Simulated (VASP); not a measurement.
Level of theory: PBE GGA with spin-orbit coupling, VASP's PBE PAW potentials (set 64) (plane waves; VASP 6.6.1).

Input for VASP

File KPOINTS:
```
kpoints
0
G
 13 13 13
0 0 0
```

### INCAR
```
# general
SYSTEM       =HgS
PREC         =Accurate
ENCUT        =300   # plane-wave cut-off (eV)
LREAL        =.False.
LASPH        =.True.   # aspherical one-centre terms

# electronic loop
EDIFF        =1E-6   # SCF stop (eV)
NELM         =100
ALGO         =Normal
LMAXMIX      =6   # l cut-off of mixed one-centre charges

# smearing
ISMEAR       =-1   # Fermi-Dirac
SIGMA        =0.05   # width (eV)

# functional
GGA          =PE   # PBE
GGA_COMPAT   =.False.

# spin
MAGMOM       =6*0.0
LSORBIT      =.True.
LNONCOLLINEAR=.True.

# ions
ISIF         =2   # forces and stress, cell fixed

# output
LWAVE        =.False.
LCHARG       =.False.
LORBIT       =11
```

**POSCAR**
```
HgS
4.1346440
  0.0000000000   0.7071068271   0.7071068271
  0.7071068271   0.0000000000   0.7071068271
  0.7071068271   0.7071068271   0.0000000000
Hg S
1 1
Cartesian
  0.0000000000   0.0000000000   0.0000000000
  0.3535534135   0.3535534135   0.3535534135
```

POTCAR, in this order: Hg S (PBE.64 set). Program: vasp_ncl.

Output

**OSZICAR**
```
       N       E                     dE             d eps       ncg     rms          rms(c)
DAV:   1     0.914377693462E+02    0.91438E+02   -0.64240E+03  7440   0.812E+02
DAV:   2    -0.942188273293E+00   -0.92380E+02   -0.89418E+02  8332   0.253E+02
DAV:   3    -0.517879557249E+01   -0.42366E+01   -0.42077E+01  8398   0.543E+01
DAV:   4    -0.522069337901E+01   -0.41898E-01   -0.41868E-01  8298   0.541E+00
DAV:   5    -0.522131908741E+01   -0.62571E-03   -0.62567E-03  8490   0.646E-01    0.131E+01
DAV:   6    -0.477799752336E+01    0.44332E+00   -0.77781E-01  9646   0.153E+01    0.939E+00
DAV:   7    -0.478010089994E+01   -0.21034E-02   -0.33990E-01  7548   0.451E+00    0.453E+00
DAV:   8    -0.477532110403E+01    0.47798E-02   -0.25084E-02  7848   0.228E+00    0.170E+00
DAV:   9    -0.477541065960E+01   -0.89556E-04   -0.34022E-03  8100   0.411E-01    0.206E-01
DAV:  10    -0.477522039055E+01    0.19027E-03   -0.14659E-03  8810   0.646E-01    0.726E-02
DAV:  11    -0.477524512455E+01   -0.24734E-04   -0.20736E-04  7678   0.168E-01    0.531E-02
DAV:  12    -0.477525460885E+01   -0.94843E-05   -0.26160E-05  8084   0.500E-02    0.410E-02
DAV:  13    -0.477525884422E+01   -0.42354E-05   -0.13080E-05  7436   0.307E-02    0.280E-02
DAV:  14    -0.477525868961E+01    0.15460E-06   -0.14716E-06  6126   0.150E-02
   1 F= -.47752587E+01 E0= -.47751545E+01  d E =-.208438E-03  mag=    -0.0000     0.0000    -0.0000
```

**OUTCAR**
```
------------------------ aborting loop because EDIFF is reached ----------------------------------------
  FORCE on cell =-STRESS in cart. coord.  units (eV):
  Direction    XX          YY          ZZ          XY          YZ          ZX
  --------------------------------------------------------------------------------------
  Total        1.1678287      1.1678287      1.1678287     -0.0000000     -0.0000000     -0.0000000
  in kB       37.4360727     37.4360727     37.4360727     -0.0000000     -0.0000000     -0.0000000
  external PRESSURE =      37.4360727 kB  Pullay stress =       0.0000000 kB
  volume of cell :       49.98
      direct lattice vectors                 reciprocal lattice vectors
     0.000000000  2.923635000  2.923635000    -0.171019980  0.171019980  0.171019980
     2.923635000  0.000000000  2.923635000     0.171019980 -0.171019980  0.171019980
     2.923635000  2.923635000  0.000000000     0.171019980  0.171019980 -0.171019980
  FREE ENERGIE OF THE ION-ELECTRON SYSTEM (eV)
  ---------------------------------------------------
  free  energy   TOTEN  =        -4.7752586896 eV

  energy  without entropy=       -4.7750502515  energy(sigma->0) =       -4.77515447

 total charge

# of ion       s       p       d       tot
------------------------------------------
    1        0.680   0.439   9.384  10.503
    2        1.342   2.328   0.000   3.670
--------------------------------------------------
tot          2.022   2.767   9.384  14.173

 magnetization (x)

# of ion       s       p       d       tot
------------------------------------------
    1       -0.000   0.000   0.000   0.000
    2       -0.000   0.000   0.000   0.000
--------------------------------------------------
tot         -0.000   0.000   0.000   0.000

 magnetization (y)

# of ion       s       p       d       tot
------------------------------------------
    1        0.000   0.000   0.000   0.000
    2        0.000   0.000   0.000   0.000
--------------------------------------------------
tot          0.000   0.000   0.000   0.000

 magnetization (z)

# of ion       s       p       d       tot
------------------------------------------
    1       -0.000   0.000   0.000   0.000
    2        0.000   0.000   0.000   0.000
--------------------------------------------------
tot          0.000   0.000   0.000   0.000

 Ion:    1  E_soc:     -0.5693050

 Ion:    2  E_soc:     -0.0026962
```
(Selected blocks of OUTCAR.)

File OUTCAR:
```
 val. band max:        2.2473183241   @ k =   0.0000   0.0000   0.0000

 cond. band min:       2.6257396164   @ k =  -0.0769   0.0000   0.0000


 Fermi energy:         2.3074084909

 k-point     1 :       0.0000    0.0000    0.0000
  band No.  band energies     occupation
      1     -11.1615      1.00000
      2     -11.1615      1.00000
      3      -5.6574      1.00000
      4      -5.6574      1.00000
      5      -5.6574      1.00000
      6      -5.6574      1.00000
      7      -4.4375      1.00000
      8      -4.4375      1.00000
      9      -3.6851      1.00000
     10      -3.6851      1.00000
     11      -3.6851      1.00000
     12      -3.6851      1.00000
     13       1.7131      0.99999
     14       1.7131      0.99999
     15       2.1293      0.97241
     16       2.1293      0.97241
     17       2.1293      0.97241
     18       2.1293      0.97241
     19       2.2473      0.76885
     20       2.2473      0.76885
     21       7.2394      0.00000
     22       7.2394      0.00000
     23       8.5905      0.00000
     24       8.5905      0.00000
     25       8.5905      0.00000
     26       8.5905      0.00000

 k-point     2 :       0.0769    0.0000    0.0000
  band No.  band energies     occupation
      1     -11.1321      1.00000
      2     -11.1321      1.00000
      3      -5.6720      1.00000
      4      -5.6405      1.00000
      5      -5.6405      1.00000
      6      -5.6314      1.00000
      7      -4.4251      1.00000
      8      -4.4251      1.00000
      9      -3.7137      1.00000
     10      -3.6958      1.00000
     11      -3.6958      1.00000
     12      -3.6335      1.00000
     13       1.1643      1.00000
     14       1.1643      1.00000
     15       2.0328      0.99590
     16       2.1077      0.98190
     17       2.1439      0.96342
     18       2.1439      0.96342
     19       2.6257      0.00172
     20       2.6257      0.00172
     21       7.2710      0.00000
     22       7.2710      0.00000
...
```

The zincblende structure comes from a computed database's HgS entry, with its cell scaled; how it stands against other phases isn't given here. The cell was not relaxed at this level. The lines "val. band max" and "cond. band min" don't give a band gap: the 18 valence electrons fill 18 spinor bands, and both energies belong to bands 19 and 20, which the 0.05 eV smearing partly fills near Γ. The run is one of a series of settings (GGA_COMPAT = .FALSE., LNONCOLLINEAR = .TRUE., LSORBIT = .TRUE., MAGMOM = 0.0 0.0 0.0 0.0 0.0 0.0, program vasp_ncl against the base run), some of them coarse on purpose.
